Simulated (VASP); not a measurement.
# H on Cu(111): binding against coverage, part 3 of 9

Aim: adsorption energy and work function of H on Cu(111) from low coverage to a full layer.

VASP 6.6.1, plane waves and PAW; the level of theory is named at each step.

So far. Step 4 (Relaxing the slab, cell 1 x 1, k-mesh 12×12×1): The run ended after 7 ionic steps, 0.003 eV below its first step, once the forces on the free atoms met EDIFFG = -0.03. Step 5 (The vacuum level, cell 1 x 1, k-mesh 12×12×1): The vacuum level lies 4.80 eV above the Fermi level at the upper face; both faces agree, as the slab has next to no dipole.

## Step 6: Relaxing the adsorbate, coverage 1/1, k-mesh 12×12×1

This step: PBE; plane waves and PAW (Cu, H) (VASP 6.6.1).

System of this step: Cu4H (Cu(111)). The cell holds 5 atoms: 4 Cu and 1 H. Its edges and angles: a = 2.566 Å, b = 2.566 Å, c = 21.284 Å, α = 90.0°, β = 90.0°, γ = 60.0°. It derives from Cu. 1 H over fcc sites of a 1 x 1 cell of Cu(111). Vacuum lies along c.

The adsorbate starts over a high-symmetry site, and it relaxes with the upper layers within that symmetry.

The input, INCAR:

```
SYSTEM = Cu4H
PREC = Normal
ENCUT = 330
EDIFF = 1E-05
NELM = 120
ISMEAR = 1
SIGMA = 0.15
LREAL = .FALSE.
ALGO = Fast
GGA = PE
NBANDS = 28
LASPH = .TRUE.
LORBIT = 11
LWAVE = .FALSE.
LCHARG = .FALSE.
KPAR = 8
IBRION = 2
NSW = 45
ISIF = 2
EDIFFG = -0.03
POTIM = 0.4
MAXMIX = 40
IDIPOL = 3
LDIPOL = .TRUE.
DIPOL = 0.5 0.5 0.536
```

The input, POSCAR:

```
Cu4H
1.0
    2.5656253280      0.0000000000      0.0000000000
    1.2828126640      2.2218967106      0.0000000000
    0.0000000000      0.0000000000     21.2844729247
Cu H
4 1
Selective dynamics
Direct
    0.0000000000      0.0000000000      0.3523695400  F F F
    0.3333333300      0.3333333300      0.4507898500  F F F
    0.6666666700      0.6666666700      0.5480826200  T T T
    0.0000000000      0.0000000000      0.6455478000  T T T
    0.3333333300      0.3333333300      0.6831338900  T T T
```

The input, KPOINTS:

```
Automatic mesh
0
Gamma
12 12 1
0 0 0
```

The projector-augmented-wave data sets are Cu and H (PBE family, release 64).

Launch:

```
$ mpirun -np 8 vasp_std
```

The log of the run:

```text
[banner, memory and clock lines left out]
running    8 mpi-ranks, on    1 nodes
 distrk:  each k-point on    1 cores,    8 groups
 distr:  one band on    1 cores,    1 groups

 POSCAR found type information on POSCAR CuH
 POSCAR found :  2 types and       5 ions
 [... a notice as in an earlier step ...]

 LDA part: xc-table for (Slater+PW92), standard interpolation
 POSCAR, INCAR and KPOINTS ok, starting setup
 FFT: planning ... GRIDC
 FFT: planning ... GRID_SOFT
 FFT: planning ... GRID
 WAVECAR not read
 entering main loop
       N       E                     dE             d eps       ncg     rms          rms(c)
DAV:   1     0.328871486940E+03    0.32887E+03   -0.15549E+04  1064   0.149E+03
DAV:   2     0.368175400536E+01   -0.32519E+03   -0.31599E+03  1064   0.351E+02
DAV:   3    -0.206160328310E+02   -0.24298E+02   -0.23208E+02  1196   0.144E+02
DAV:   4    -0.213807007470E+02   -0.76467E+00   -0.76157E+00  1204   0.292E+01
DAV:   5    -0.214046069677E+02   -0.23906E-01   -0.23898E-01  1240   0.397E+00    0.159E+01
RMM:   6    -0.190913445451E+02    0.23133E+01   -0.42034E+01  1068   0.996E+01    0.894E+00
RMM:   7    -0.177272905985E+02    0.13641E+01   -0.89763E+00  1068   0.498E+01    0.311E+00
RMM:   8    -0.176004999619E+02    0.12679E+00   -0.52995E-01  1096   0.771E+00    0.231E+00
RMM:   9    -0.174693684561E+02    0.13113E+00   -0.23347E-01  1077   0.609E+00    0.769E-01
RMM:  10    -0.174587896439E+02    0.10579E-01   -0.97545E-02  1122   0.311E+00    0.604E-01
RMM:  11    -0.174548789265E+02    0.39107E-02   -0.27642E-02  1112   0.174E+00    0.351E-01
RMM:  12    -0.174528025914E+02    0.20763E-02   -0.10097E-02  1227   0.776E-01    0.222E-01
RMM:  13    -0.174510419293E+02    0.17607E-02   -0.20866E-03  1097   0.363E-01    0.124E-01
RMM:  14    -0.174505672336E+02    0.47470E-03   -0.72582E-04  1091   0.259E-01    0.741E-02
RMM:  15    -0.174504361477E+02    0.13109E-03   -0.48086E-04  1065   0.289E-01    0.414E-02
RMM:  16    -0.174504602810E+02   -0.24133E-04   -0.21213E-04  1087   0.142E-01    0.476E-02
RMM:  17    -0.174506032309E+02   -0.14295E-03   -0.18158E-04  1033   0.820E-02    0.196E-02
RMM:  18    -0.174507271818E+02   -0.12395E-03   -0.59568E-05   834   0.614E-02    0.154E-02
RMM:  19    -0.174507974617E+02   -0.70280E-04   -0.40197E-05   745   0.556E-02    0.762E-03
RMM:  20    -0.174508242904E+02   -0.26829E-04   -0.10519E-05   632   0.388E-02    0.119E-02
RMM:  21    -0.174508610646E+02   -0.36774E-04   -0.58470E-06   628   0.260E-02    0.347E-03
RMM:  22    -0.174508798090E+02   -0.18744E-04   -0.28608E-06   618   0.207E-02    0.507E-03
RMM:  23    -0.174508885699E+02   -0.87609E-05   -0.16914E-06   607   0.136E-02
   1 F= -.17450889E+02 E0= -.17447276E+02  d E =-.174509E+02
 curvature:   0.00 expect dE= 0.000E+00 dE for cont linesearch  0.000E+00
 trial: gam= 0.00000 g(F)=  0.882E-02 g(S)=  0.000E+00 ort = 0.000E+00 (trialstep = 0.100E+01)
 search vector abs. value=  0.882E-02
 bond charge predicted
       N       E                     dE             d eps       ncg     rms          rms(c)
DAV:   1    -0.174563641261E+02   -0.54843E-02   -0.13559E+00  1160   0.721E+00    0.907E-02
RMM:   2    -0.174577867229E+02   -0.14226E-02   -0.15566E-02  1072   0.164E+00    0.101E-01
RMM:   3    -0.174583837376E+02   -0.59701E-03   -0.79830E-03  1383   0.804E-01    0.632E-02
RMM:   4    -0.174585266221E+02   -0.14288E-03   -0.71991E-04  1396   0.206E-01    0.934E-02
RMM:   5    -0.174583441247E+02    0.18250E-03   -0.35623E-04  1067   0.241E-01    0.472E-02
RMM:   6    -0.174583426146E+02    0.15102E-05   -0.23880E-04  1088   0.967E-02    0.301E-02
RMM:   7    -0.174583509251E+02   -0.83106E-05   -0.57758E-05   859   0.680E-02
   2 F= -.17458351E+02 E0= -.17454755E+02  d E =-.746236E-02
[... from here on, the cycles between the ionic steps are left out ...]
   3 F= -.17465629E+02 E0= -.17462106E+02  d E =-.147407E-01
   4 F= -.17468152E+02 E0= -.17464626E+02  d E =-.252300E-02
   5 F= -.17470383E+02 E0= -.17466792E+02  d E =-.475367E-02
   6 F= -.17470351E+02 E0= -.17466683E+02  d E =-.472221E-02
   7 F= -.17471126E+02 E0= -.17467487E+02  d E =-.549648E-02
   8 F= -.17473655E+02 E0= -.17469956E+02  d E =-.252943E-02
   9 F= -.17479528E+02 E0= -.17475695E+02  d E =-.840219E-02
  10 F= -.17482742E+02 E0= -.17478928E+02  d E =-.116163E-01
  11 F= -.17483050E+02 E0= -.17479188E+02  d E =-.119246E-01
  12 F= -.17483031E+02 E0= -.17479185E+02  d E =-.119052E-01
 curvature: -11.29 expect dE=-0.128E-02 dE for cont linesearch -0.691E-04
 ZBRENT: accuracy reached
 trial: gam= 0.00000 g(F)=  0.113E-03 g(S)=  0.000E+00 ort =-0.147E-03 (trialstep = 0.409E+01)
 search vector abs. value=  0.113E-03
 bond charge predicted
       N       E                     dE             d eps       ncg     rms          rms(c)
DAV:   1    -0.174827920157E+02    0.23831E-03   -0.33966E-01  1132   0.357E+00    0.380E-02
RMM:   2    -0.174831103293E+02   -0.31831E-03   -0.32786E-03  1076   0.766E-01    0.771E-02
RMM:   3    -0.174832241390E+02   -0.11381E-03   -0.12266E-03  1221   0.338E-01    0.774E-02
RMM:   4    -0.174832222623E+02    0.18767E-05   -0.22653E-04  1117   0.165E-01    0.560E-02
RMM:   5    -0.174832273676E+02   -0.51053E-05   -0.74904E-05   833   0.732E-02
  13 F= -.17483227E+02 E0= -.17479406E+02  d E =-.196461E-03
 trial-energy change:   -0.000196  1 .order   -0.000148   -0.000464    0.000168
 step:   3.2943(harm=  2.9983)  dis= 0.00300  next Energy=   -17.483243 (dE=-0.212E-03)
 reached required accuracy - stopping structural energy minimisation
```

Run time: 55 s. Hardware: 8 MPI ranks of AMD EPYC 7R13 (Zen 3), shared host; peak memory 1.2 GiB; 7.1 min of CPU time.

From OUTCAR (step 6):

```text
   NELECT =      45.0000    total number of electrons

 dipolmoment           0.000000      0.000000     -0.001986 electrons x Angstroem

 E-fermi :   0.1805

 k-point     1 :       0.0000    0.0000    0.0000
  band No.  band energies     occupation
    ...
     21      -1.6841      2.00000
     22      -1.6841      2.00000
     23      -1.3878      2.00000
     24      -1.3878      2.00000
     25      -0.3543      2.00001
     26       4.1580      0.00000
     27       4.5647      0.00000
     28       5.7368      0.00000

  Total       -0.3540811     -0.3540811      0.0217388      0.0000000     -0.0000000     -0.0000000
  in kB       -4.6755568     -4.6755568      0.2870559      0.0000000     -0.0000000     -0.0000000
  external PRESSURE =      -3.0213526 kB  Pullay stress =       0.0000000 kB

 POSITION                                       TOTAL-FORCE (eV/Angst)
 -----------------------------------------------------------------------------------
      0.00000      0.00000      7.50000        -0.000000      0.000000      0.019351
      1.28281      0.74063      9.59482         0.000000     -0.000000     -0.031648
      2.56563      1.48126     11.68950         0.000000      0.000000      0.011172
      0.00000      0.00000     13.87736        -0.000000     -0.000000      0.016299
      1.28281      0.74063     14.72919         0.000000     -0.000000     -0.015174
 -----------------------------------------------------------------------------------
    total drift:                               -0.000021     -0.000012      0.037609

  FREE ENERGIE OF THE ION-ELECTRON SYSTEM (eV)
  ---------------------------------------------------
  free  energy   TOTEN  =       -17.4832273676 eV

  energy  without entropy=      -17.4717631497  energy(sigma->0) =      -17.47940596

 vacuum level on the upper side and lower side of the slab         4.778         4.812

[... 8 parts as in an earlier step ...]

[... 10 further parts left out ...]
```

CONTCAR:

```
Cu4H
   1.00000000000000
     2.5656253279999999    0.0000000000000000    0.0000000000000000
     1.2828126639999999    2.2218967105999998    0.0000000000000000
     0.0000000000000000    0.0000000000000000   21.2844729247000011
  Cu              H
     4     1
Selective dynamics
Direct
     0.0000000000000000    0.0000000000000000    0.3523695399999980   F   F   F
     0.3333333300000021    0.3333333300000021    0.4507898499999996   F   F   F
     0.6666666699999979    0.6666666699999979    0.5492030682066513   T   T   T
     0.0000000000000000    0.0000000000000000    0.6519943920520613   T   T   T
     0.3333333300000021    0.3333333300000021    0.6920157284928353   T   T   T
```

Relaxation path:

| step | energy less that of the first step (eV) | largest force (eV/Å) |
| --- | --- | --- |
| 1 | 0.0000 | 0.3524 |
| 2 | -0.0075 | 0.2444 |
| 3 | -0.0147 | 0.1765 |
| 4 | -0.0173 | 0.1249 |
| 5 | -0.0195 | 0.1281 |
| 6 | -0.0195 | 0.2746 |
| 7 | -0.0202 | 0.1947 |
| 8 | -0.0228 | 0.1629 |
| 9 | -0.0286 | 0.1158 |
| 10 | -0.0319 | 0.0521 |
| 11 | -0.0322 | 0.0358 |
| 12 | -0.0321 | 0.0476 |
| 13 | -0.0323 | 0.0163 |

The atoms that moved most (Å):

| atom | dx | dy | dz | length |
| --- | --- | --- | --- | --- |
| H5 | 0.000 | 0.000 | 0.189 | 0.189 |
| Cu4 | 0.000 | 0.000 | 0.137 | 0.137 |
| Cu3 | 0.000 | 0.000 | 0.024 | 0.024 |

Final coordinates:

```
Cu H
1.0
     2.56563    0.00000    0.00000
     1.28281    2.22190    0.00000
     0.00000    0.00000   21.28447
Cu H
4 1
Cartesian
  0.0000 0.0000 7.5000
  1.2828 0.7406 9.5948
  2.5656 1.4813 11.6895
  0.0000 0.0000 13.8774
  1.2828 0.7406 14.7292
```

Numbers from this step:

```
electronic cycles       : 107
electrons               : 45
free energy (TOTEN)     : -17.48 eV
energy at zero smearing : -17.48 eV
Fermi energy            : 0.1805 eV
dipole moment           : 0, 0, -0.001986 e·Å
```

The run ended after 13 ionic steps, 0.032 eV below its first step, once the forces on the free atoms met EDIFFG = -0.03.

## Step 7: The vacuum level with the adsorbate, coverage 1/1, k-mesh 12×12×1

A static run like the clean slab's shows how the vacuum level shifts, by charge transfer, by any dipole of the adsorbate and by the slab's own rearrangement.

The input, INCAR:

```
SYSTEM = Cu4H
PREC = Normal
ENCUT = 330
EDIFF = 1E-06
NELM = 120
ISMEAR = 1
SIGMA = 0.15
LREAL = .FALSE.
ALGO = Fast
GGA = PE
NBANDS = 28
LASPH = .TRUE.
LORBIT = 11
LWAVE = .FALSE.
LCHARG = .FALSE.
KPAR = 8
IDIPOL = 3
LDIPOL = .TRUE.
DIPOL = 0.5 0.5 0.539
LVHAR = .TRUE.
LVACPOTAV = .TRUE.
```

The input, POSCAR:

```
Cu4H
1.0
    2.5656253280      0.0000000000      0.0000000000
    1.2828126640      2.2218967106      0.0000000000
    0.0000000000      0.0000000000     21.2844729247
Cu H
4 1
Selective dynamics
Direct
    0.0000000000      0.0000000000      0.3523695400  F F F
    0.3333333300      0.3333333300      0.4507898500  F F F
    0.6666666700      0.6666666700      0.5492030682  T T T
    0.0000000000      0.0000000000      0.6519943921  T T T
    0.3333333300      0.3333333300      0.6920157285  T T T
```

KPOINTS is that of step 6.

Launch:

```
$ mpirun -np 8 vasp_std
```

The log of the run:

```text
[... set-up lines as in an earlier step ...]
 entering main loop
       N       E                     dE             d eps       ncg     rms          rms(c)
DAV:   1     0.327771896825E+03    0.32777E+03   -0.15514E+04  1064   0.149E+03
DAV:   2     0.311624018472E+01   -0.32466E+03   -0.31589E+03  1064   0.351E+02
DAV:   3    -0.206408793270E+02   -0.23757E+02   -0.22508E+02  1180   0.141E+02
DAV:   4    -0.213756605121E+02   -0.73478E+00   -0.73113E+00  1236   0.286E+01
DAV:   5    -0.213980423198E+02   -0.22382E-01   -0.22377E-01  1220   0.391E+00    0.158E+01
RMM:   6    -0.191385464020E+02    0.22595E+01   -0.42119E+01  1157   0.994E+01    0.912E+00
RMM:   7    -0.177893360362E+02    0.13492E+01   -0.90871E+00  1159   0.502E+01    0.340E+00
RMM:   8    -0.175959807266E+02    0.19336E+00   -0.49924E-01  1204   0.757E+00    0.224E+00
RMM:   9    -0.174905970831E+02    0.10538E+00   -0.21945E-01  1183   0.575E+00    0.509E-01
RMM:  10    -0.174868302124E+02    0.37669E-02   -0.86564E-02  1265   0.260E+00    0.336E-01
RMM:  11    -0.174844718119E+02    0.23584E-02   -0.19695E-02  1213   0.139E+00    0.250E-01
RMM:  12    -0.174836955113E+02    0.77630E-03   -0.90194E-03  1206   0.114E+00    0.139E-01
RMM:  13    -0.174829869677E+02    0.70854E-03   -0.35920E-03  1295   0.524E-01    0.548E-02
RMM:  14    -0.174828432816E+02    0.14369E-03   -0.10410E-03  1289   0.263E-01    0.668E-02
RMM:  15    -0.174828217311E+02    0.21550E-04   -0.26516E-04  1220   0.174E-01    0.387E-02
RMM:  16    -0.174828649764E+02   -0.43245E-04   -0.17386E-04  1256   0.101E-01    0.196E-02
RMM:  17    -0.174829501514E+02   -0.85175E-04   -0.55242E-05  1258   0.639E-02    0.189E-02
RMM:  18    -0.174830771760E+02   -0.12702E-03   -0.53193E-05  1197   0.367E-02    0.968E-03
RMM:  19    -0.174831282841E+02   -0.51108E-04   -0.18482E-05  1172   0.388E-02    0.936E-03
RMM:  20    -0.174831766276E+02   -0.48344E-04   -0.15944E-05  1230   0.470E-02    0.106E-02
RMM:  21    -0.174832029683E+02   -0.26341E-04   -0.68793E-06  1092   0.358E-02    0.418E-03
RMM:  22    -0.174832175980E+02   -0.14630E-04   -0.28481E-06   825   0.169E-02    0.273E-03
RMM:  23    -0.174832215735E+02   -0.39755E-05   -0.11981E-06   752   0.127E-02    0.163E-03
RMM:  24    -0.174832223648E+02   -0.79130E-06   -0.60133E-07   699   0.101E-02
 [... a notice as in an earlier step ...]

   1 F= -.17483222E+02 E0= -.17479406E+02  d E =-.114497E-01
```

Wall time 11 s (8 MPI ranks); peak memory 1.1 GiB; 85 s of CPU time.

OUTCAR, selected parts (step 7):

```text
   NELECT =      45.0000    total number of electrons

 dipolmoment           0.000000      0.000000     -0.002766 electrons x Angstroem

 E-fermi :   0.1853

 k-point     1 :       0.0000    0.0000    0.0000
  band No.  band energies     occupation
    ...
     21      -1.6786      2.00000
     22      -1.6786      2.00000
     23      -1.3841      2.00000
     24      -1.3841      2.00000
     25      -0.3500      2.00001
     26       4.1620      0.00000
     27       4.5682      0.00000
     28       5.7903      0.00000

  Total       -0.4440565     -0.4440565     -0.0923800     -0.0000000      0.0000000     -0.0000000
  in kB       -5.8636606     -5.8636606     -1.2198554     -0.0000000      0.0000000     -0.0000000
  external PRESSURE =      -4.3157255 kB  Pullay stress =       0.0000000 kB

 POSITION                                       TOTAL-FORCE (eV/Angst)
 -----------------------------------------------------------------------------------
      0.00000      0.00000      7.50000        -0.000000     -0.000000      0.026419
      1.28281      0.74063      9.59482         0.000000     -0.000000     -0.023655
      2.56563      1.48126     11.68950         0.000000      0.000000     -0.003693
      0.00000      0.00000     13.87736         0.000000      0.000000      0.007123
      1.28281      0.74063     14.72919         0.000000     -0.000000     -0.006195
 -----------------------------------------------------------------------------------
    total drift:                               -0.000022     -0.000013      0.001994

  FREE ENERGIE OF THE ION-ELECTRON SYSTEM (eV)
  ---------------------------------------------------
  free  energy   TOTEN  =       -17.4832223648 eV

  energy  without entropy=      -17.4717726990  energy(sigma->0) =      -17.47940581

 vacuum level on the upper side and lower side of the slab         4.989         5.059

[... 7 parts as in an earlier step ...]

[... 10 further parts left out ...]
```

This step gave:

```yaml
electronic_cycles: 24
fermi_energy: 0.1853 eV
dipole_moment: 0, 0, -0.002766 e·Å
vacuum_levels: 5.001, 5.087 eV
work_functions_of_the_upper_and_lower_face: 4.816, 4.902 eV
```

Zero at the Fermi level. The planar average of the electrostatic potential by height:

height (Å), planar average of the electrostatic potential (eV) and a bar from the least value:
```
      0.0        4.8 ##############################
      0.5        4.8 ##############################
      1.0        4.9 ##############################
      1.5        4.9 ##############################
      2.0        4.9 ##############################
      2.5        4.9 ##############################
      3.0        4.9 ##############################
      3.5        4.9 ##############################
      4.0        4.9 ##############################
      4.5        4.9 ##############################
      5.0        4.8 ##############################
      5.5        4.6 ##############################
      6.0        4.0 #############################
      6.5        1.8 #########################
      7.0       -7.9 ###########
      7.5      -14.7 #
      8.0       -8.0 ###########
      8.5        0.4 #######################
      9.0       -6.1 #############
      9.5      -14.7 #
     10.0      -10.3 #######
     10.5       -0.3 ######################
     11.0       -3.9 #################
     11.5      -13.8 ##
     12.0      -12.0 #####
     12.5       -1.4 #####################
     13.0       -0.5 ######################
     13.5      -11.1 ######
     14.0      -15.0 
     14.5       -7.5 ###########
     15.0        0.3 #######################
     15.5        3.8 ############################
     16.0        4.6 ##############################
     16.5        4.8 ##############################
     17.0        4.8 ##############################
     17.5        4.8 ##############################
     18.0        4.8 ##############################
     18.5        4.8 ##############################
     19.0        4.8 ##############################
     19.5        4.8 ##############################
     20.0        4.8 ##############################
     20.5        4.8 ##############################
     21.0        4.8 ##############################
```

At the end the adsorbate's closest contact with the slab is H-Cu at 1.71 Å, 1.48 Å to the side of the slab's atom, and its lowest atom lies 0.85 Å above the highest atom of the slab.

The vacuum level lies 4.82 eV above the Fermi level at the upper face; the two faces differ by 0.09 eV, the step that the slab's dipole of -0.003 e·Å makes.

The program found no field-free point at its default tolerance, and its printed vacuum level lies off the flat part of the planar average, by -0.01 eV at the upper face; the levels here are read from the flat part.

(Continued in part 4 of 9.)

[Lines on the potential files, build, host, timing and source positions are cut from VASP's logs without a mark.]

[Logs are printed without paths, hosts, clocks, repeated set-up lines and the standing remarks that a program may print on its own settings, such as how far it seeks lower states.]

[Hosts, paths, dates, database ids (printed as entryN), source tags and the programs' standing remarks are cut or masked in the printed files.]

[Runs that stopped without an error message from VASP are left out.]

[In band tables of VASP the shares of atoms and orbitals are scaled to a sum of 1 inside the atoms' spheres.]
